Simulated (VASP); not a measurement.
Calculation: vdW-DF2, VASP's PBE PAW potentials (set 64) (plane waves; VASP).

The input files of a VASP run:

**INCAR**
```
# general
SYSTEM    =  MnSb
PREC      =  Accurate
ENCUT     =  520   # plane-wave cut-off (eV)
LREAL     =  F
LASPH     =  T
ICHARG    =  11

# electronic loop
EDIFF     =  1E-7
NELM      =  100
ALGO      =  Normal   # blocked Davidson
LMAXMIX   =  4   # l cut-off of mixed one-centre charges

# smearing
ISMEAR    =  0   # Gaussian
SIGMA     =  0.05

# functional
GGA       =  ML
LUSE_VDW  =  T
AGGAC     =  0.0
ZAB_VDW   =  -1.8867

# spin
ISPIN     =  2   # spin-polarised
MAGMOM    =  2*-3.4 2*0.1

# output
LWAVE     =  F
LCHARG    =  F
LORBIT    =  11
```

**POSCAR**
```
MnSb
1
    2.1338659502    -3.6959643317     0.0000000000
    2.1338659502     3.6959643317    -0.0000000000
    0.0000000000     0.0000000000     5.8224380145
Mn Sb
2 2
Direct
  0.0000000000   0.0000000000   0.5000000000
  0.0000000000   0.0000000000   0.0000000000
  0.3333330000   0.6666670000   0.2500000000
  0.6666670000   0.3333330000   0.7500000000
```

### KPOINTS
```
k-points along high-symmetry lines
10
Line-mode
Reciprocal
  0.000000   0.000000   0.000000 ! GAMMA
 -0.000000   0.500000   0.000000 ! M

 -0.000000   0.500000   0.000000 ! M
 -0.333333   0.666667   0.000000 ! K

 -0.333333   0.666667   0.000000 ! K
  0.000000   0.000000   0.000000 ! GAMMA

  0.000000   0.000000   0.000000 ! GAMMA
  0.000000   0.000000   0.500000 ! A

  0.000000   0.000000   0.500000 ! A
 -0.000000   0.500000   0.500000 ! L

 -0.000000   0.500000   0.500000 ! L
 -0.333333   0.666667   0.500000 ! H

 -0.333333   0.666667   0.500000 ! H
  0.000000   0.000000   0.500000 ! A

 -0.000000   0.500000   0.500000 ! L
 -0.000000   0.500000   0.000000 ! M

 -0.333333   0.666667   0.500000 ! H
 -0.333333   0.666667   0.000000 ! K
```

POTCAR, in this order: Mn_pv Sb (PBE.64 set). Program: vasp_std. Read from the step before: CHGCAR.

Output

OSZICAR:
```
       N       E                     dE             d eps       ncg     rms          rms(c)
DAV:   1     0.300636344832E+03    0.30064E+03   -0.19666E+04 10520   0.141E+03
DAV:   2     0.152102403202E+01   -0.29912E+03   -0.28978E+03  9548   0.377E+02
DAV:   3    -0.123040570229E+02   -0.13825E+02   -0.13249E+02 10684   0.893E+01
DAV:   4    -0.126040404797E+02   -0.29998E+00   -0.29857E+00  9713   0.123E+01
DAV:   5    -0.126108903733E+02   -0.68499E-02   -0.68490E-02 10502   0.217E+00
DAV:   6    -0.126111991037E+02   -0.30873E-03   -0.30873E-03 10495   0.416E-01
DAV:   7    -0.126112109745E+02   -0.11871E-04   -0.11871E-04 11217   0.689E-02
DAV:   8    -0.126112111529E+02   -0.17848E-06   -0.17841E-06 10228   0.828E-03
DAV:   9    -0.126112111553E+02   -0.24047E-08   -0.24187E-08  5850   0.123E-03
   1 F= -.12611211E+02 E0= -.12608969E+02  d E =-.448376E-02  mag=    -6.7396
```

### OUTCAR
```



 magnetization (x)

# of ion       s       p       d       tot
------------------------------------------
    1       -0.042  -0.021  -3.270  -3.333
    2       -0.042  -0.021  -3.270  -3.333
    3       -0.023   0.133  -0.005   0.105
    4       -0.023   0.133  -0.005   0.105
--------------------------------------------------
tot         -0.130   0.225  -6.551  -6.456
```
(Selected blocks of OUTCAR.)

File OUTCAR:
```
 val. band max:        7.2544382298   @ k =  -0.3333   0.6667   0.4444

 cond. band min:       7.2595260170   @ k =   0.0000   0.0000   0.2778



 spin component 1

 k-point     1 :       0.0000    0.0000    0.0000
  band No.  band energies     occupation
      1     -39.3835      1.00000
      2     -39.3835      1.00000
      3     -39.3753      1.00000
      4     -39.3753      1.00000
      5     -39.3079      1.00000
      6     -39.2218      1.00000
      7      -4.0801      1.00000
      8      -1.5580      1.00000
      9       2.3644      1.00000
     10       4.6731      1.00000
     11       4.6731      1.00000
     12       6.1089      1.00000
     13       7.0942      1.00000
     14       7.0942      1.00000
     15       7.2530      0.56192
     16       7.2530      0.56181
     17       7.4275      0.00000
     18       7.4275      0.00000
     19       8.3797      0.00000
     20       8.3797      0.00000
     21       9.2327      0.00000
     22       9.2552      0.00000
     23      10.2673      0.00000
     24      10.3995      0.00000
     25      10.3995      0.00000

 k-point     2 :       0.0000    0.0556    0.0000
  band No.  band energies     occupation
      1     -39.3835      1.00000
      2     -39.3835      1.00000
      3     -39.3753      1.00000
      4     -39.3753      1.00000
      5     -39.3079      1.00000
      6     -39.2218      1.00000
      7      -4.0519      1.00000
      8      -1.5571      1.00000
      9       2.3997      1.00000
     10       4.6449      1.00000
     11       4.6764      1.00000
     12       6.0422      1.00000
     13       6.8886      1.00000
     14       6.9196      1.00000
     15       7.1745      0.99126
     16       7.2627      0.45217
     17       7.4906      0.00000
     18       7.5657      0.00000
     19       8.3754      0.00000
     20       8.3804      0.00000
     21       9.2428      0.00000
     22       9.3003      0.00000
...
```

The density is held fixed in this step, so its total energy and stress have no physical meaning. Unless said otherwise, spin-orbit coupling is left out, though it shifts the bands of the heavy elements here.

The compound is MnSb in the NiAs type structure. It was relaxed first, which changed the volume by +7 %.
